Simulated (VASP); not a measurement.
Calculation: PBE GGA, VASP's PBE PAW potentials (set 64) (plane waves; VASP).

VASP input:

INCAR:
```
SYSTEM=PbI2
PREC=Accurate; ENCUT=480; LREAL=.FALSE.
LASPH=.TRUE.
EDIFF=1E-7; NELM=100; ALGO=Normal
LMAXMIX=4
ISMEAR=0; SIGMA=0.05
GGA=PE
IBRION=2; NSW=40; ISIF=3
EDIFFG=-0.01; PSTRESS=20
LWAVE=.FALSE.; LCHARG=.FALSE.
```

### KPOINTS
```
Automatic mesh
0
gamma
 6 6 4
```

**POSCAR**
```
PbI2
1.0
  2.2567001784  -3.9087199089   0.0000000000
  2.2567001784   3.9087199089   0.0000000000
  0.0000000000   0.0000000000   6.8370480859
Pb I
1 2
direct
  0.0000000000   0.0000000000   0.0000000000
  0.3333330000   0.6666670000   0.2772070423
  0.6666670000   0.3333330000   0.7227929577
```

POTCAR, in this order: Pb_d I (PBE.64 set). Program: vasp_std.

Output

**OUTCAR**
```
 ion  position               nearest neighbor table
   1  0.000  0.000  0.000-   2 3.22   3 3.22   3 3.22   2 3.22   3 3.22   2 3.22
   2  0.333  0.667  0.277-   1 3.22   1 3.22   1 3.22
   3  0.667  0.333  0.723-   1 3.22   1 3.22   1 3.22
  LATTYP: Found a hexagonal cell.
 ALAT       =     4.5134008266
 C/A-ratio  =     1.5148329051
 Subroutine PRICEL returns:
 Original cell was already a primitive cell.
 Subroutine GETGRP returns: Found 12 space group operations
The static configuration has the point symmetry D_3d.
The dynamic configuration has the point symmetry D_3d.
 Subroutine INISYM returns: Found 12 space group operations
 Subroutine IBZKPT returns following result:
 Found     24 irreducible k-points:

 Following reciprocal coordinates:
            Coordinates               Weight
  0.000000  0.000000  0.000000      1.000000
  0.166667  0.000000  0.000000      6.000000
  0.333333 -0.000000  0.000000      6.000000
  0.500000  0.000000  0.000000      3.000000
  0.166667  0.166667  0.000000      6.000000
  0.333333  0.166667  0.000000     12.000000
  0.333333  0.333333  0.000000      2.000000
  0.000000  0.000000  0.250000      2.000000
  0.166667  0.000000  0.250000      6.000000
  0.000000  0.166667  0.250000      6.000000
  0.333333 -0.000000  0.250000      6.000000
 -0.000000  0.333333  0.250000      6.000000
  0.500000  0.000000  0.250000      6.000000
  0.166667  0.166667  0.250000     12.000000
  0.333333  0.166667  0.250000     12.000000
 -0.166667  0.500000  0.250000     12.000000
  0.333333  0.333333  0.250000      4.000000
  0.000000  0.000000  0.500000      1.000000
  0.166667  0.000000  0.500000      6.000000
  0.333333 -0.000000  0.500000      6.000000
  0.500000  0.000000  0.500000      3.000000
  0.166667  0.166667  0.500000      6.000000
  0.333333  0.166667  0.500000     12.000000
  0.333333  0.333333  0.500000      2.000000
   k-points           NKPTS =     24   k-points in BZ     NKDIM =     24   number of bands    NBANDS=     18
   number of dos      NEDOS =    301   number of ions     NIONS =      3
   total plane-waves  NPLWV =  51200
   dimension x,y,z NGX =    32 NGY =   32 NGZ =   50
   dimension x,y,z NGXF=    64 NGYF=   64 NGZF=  100
   ions per type =               1   2
   PREC   = accura    normal or accurate (medium, high low for compatibility)
   ISTART =      0    job   : 0-new  1-cont  2-samecut
   ICHARG =      2    charge: 1-file 2-atom 10-const
   ISPIN  =      1    spin polarized calculation?
   LNONCOLLINEAR =      F non collinear calculations
   LSORBIT =      F    spin-orbit coupling
   INIWAV =      1    electr: 0-lowe 1-rand  2-diag
   ENCUT  =  480.0 eV  35.28 Ry    5.94 a.u.   8.06  8.06 12.21*2*pi/ulx,y,z
   NELM   =    100;   NELMIN=  2; NELMDL= -5     # of ELM steps
   EDIFF  = 0.1E-06   stopping-criterion for ELM
   LREAL  =      F    real-space projection
   NLSPLINE    = F    spline interpolate recip. space projectors
   LMAXMIX     =    4 max onsite mixed and CHGCAR
   VOSKOWN=      0    Vosko Wilk Nusair interpolation
   EDIFFG = -.1E-01   stopping-criterion for IOM
   NSW    =     40    number of steps for IOM
   NBLOCK =      1;   KBLOCK =     40    inner block; outer block
   IBRION =      2    ionic relax: 0-MD 1-quasi-New 2-CG
   NFREE  =      1    steps in history (QN), initial steepest desc. (CG)
   ISIF   =      3    stress and relaxation
   ISYM   =      2    0-nonsym 1-usesym 2-fastsym
   TEIN   =    0.0    initial temperature
   TEBEG  =    0.0;   TEEND  =   0.0 temperature during run
   SMASS  =  -3.00    Nose mass-parameter (am)
   PSTRESS=   20.0 pullay stress
   NELECT =      28.0000    total number of electrons
   EFERMI =   0.00;   METHOD = LEGACY
...
```

### OSZICAR
```
       N       E                     dE             d eps       ncg     rms          rms(c)
DAV:   1     0.229395551024E+03    0.22940E+03   -0.11513E+04   864   0.131E+03
DAV:   2     0.121370921711E+02   -0.21726E+03   -0.21196E+03   998   0.325E+02
DAV:   3    -0.794655539724E+01   -0.20084E+02   -0.19803E+02  1078   0.106E+02
DAV:   4    -0.866596187714E+01   -0.71941E+00   -0.71840E+00  1170   0.243E+01
DAV:   5    -0.867812621268E+01   -0.12164E-01   -0.12163E-01  1044   0.273E+00    0.381E+00
DAV:   6    -0.850851740752E+01    0.16961E+00   -0.44982E-01  1110   0.483E+00    0.257E+00
DAV:   7    -0.850636263381E+01    0.21548E-02   -0.17296E-01  1044   0.220E+00    0.111E+00
DAV:   8    -0.850833503570E+01   -0.19724E-02   -0.22598E-02   898   0.144E+00    0.236E-01
DAV:   9    -0.850848816303E+01   -0.15313E-03   -0.26538E-03   942   0.428E-01    0.994E-02
DAV:  10    -0.850861426728E+01   -0.12610E-03   -0.35606E-04   912   0.155E-01    0.300E-02
DAV:  11    -0.850862956491E+01   -0.15298E-04   -0.39868E-05  1078   0.397E-02    0.132E-02
DAV:  12    -0.850863138304E+01   -0.18181E-05   -0.10083E-05   926   0.193E-02    0.287E-03
DAV:  13    -0.850863147347E+01   -0.90437E-07   -0.74100E-07  1058   0.594E-03
   1 F= -.70029731E+01 E0= -.70029731E+01  d E =-.700297E+01
```

File OUTCAR:
```
------------------------ aborting loop because EDIFF is reached ----------------------------------------
  FORCE on cell =-STRESS in cart. coord.  units (eV):
  Direction    XX          YY          ZZ          XY          YZ          ZX
  --------------------------------------------------------------------------------------
  Total        1.5049934      1.5049938      1.5326359      0.0000000     -0.0000000      0.0000000
  in kB       19.9911663     19.9911718     20.3583476      0.0000000     -0.0000000      0.0000000
  external PRESSURE =       0.1135619 kB  Pullay stress =      20.0000000 kB
  volume of cell :      120.62
      direct lattice vectors                 reciprocal lattice vectors
     2.256700178 -3.908719909  0.000000000     0.221562441 -0.127919117  0.000000000
     2.256700178  3.908719909  0.000000000     0.221562441  0.127919117  0.000000000
     0.000000000  0.000000000  6.837048086     0.000000000  0.000000000  0.146261952
  FREE ENERGIE OF THE ION-ELECTRON SYSTEM (eV)
  ---------------------------------------------------
  free  energy   TOTEN  =        -8.5086314735 eV

  energy  without entropy=       -8.5086314735  energy(sigma->0) =       -8.50863147
  enthalpy is  TOTEN    =        -7.0029730527 eV   P V=        1.5056584208

 reached required accuracy - stopping structural energy minimisation
```
(Selected blocks of OUTCAR.)

### OUTCAR
```
 val. band max:        3.2252875302   @ k =   0.0000   0.0000   0.5000

 cond. band min:       5.3201576319   @ k =   0.0000   0.0000   0.5000


 Fermi energy:         3.4632297311

 k-point     1 :       0.0000    0.0000    0.0000
  band No.  band energies     occupation
      1     -13.0857      2.00000
      2     -13.0857      2.00000
      3     -13.0686      2.00000
      4     -13.0624      2.00000
      5     -13.0624      2.00000
      6      -9.2440      2.00000
      7      -8.4178      2.00000
      8      -3.9680      2.00000
      9       1.8250      2.00000
     10       2.0997      2.00000
     11       2.0997      2.00000
     12       2.1001      2.00000
     13       2.1001      2.00000
     14       2.3464      2.00000
     15       5.6490      0.00000
     16       6.4689      0.00000
     17       6.4689      0.00000
     18       9.6792      0.00000

 k-point     2 :       0.1667    0.0000    0.0000
  band No.  band energies     occupation
      1     -13.0950      2.00000
      2     -13.0816      2.00000
      3     -13.0667      2.00000
      4     -13.0639      2.00000
      5     -13.0614      2.00000
      6      -9.1146      2.00000
      7      -8.3638      2.00000
      8      -4.0133      2.00000
      9       0.7543      2.00000
     10       1.3760      2.00000
     11       1.5914      2.00000
     12       2.3586      2.00000
     13       2.4913      2.00000
     14       2.8643      2.00000
     15       5.9298      0.00000
     16       6.2969      0.00000
     17       6.5785      0.00000
     18       9.3489      0.00000

 k-point     3 :       0.3333   -0.0000    0.0000
  band No.  band energies     occupation
      1     -13.1159      2.00000
      2     -13.0770      2.00000
      3     -13.0708      2.00000
      4     -13.0564      2.00000
      5     -13.0558      2.00000
      6      -8.7949      2.00000
      7      -8.2864      2.00000
      8      -4.2012      2.00000
      9       0.1631      2.00000
...
```

Without a dispersion term in the relaxation, distances and binding between the weakly bound layers, chains or molecules are unreliable, and so is what depends on them. Unless said otherwise, spin-orbit coupling is left out, though it shifts the bands of the heavy elements here.

The compound is PbI2 in the 1T layered structure. It was relaxed first under an external pressure of 2 GPa.
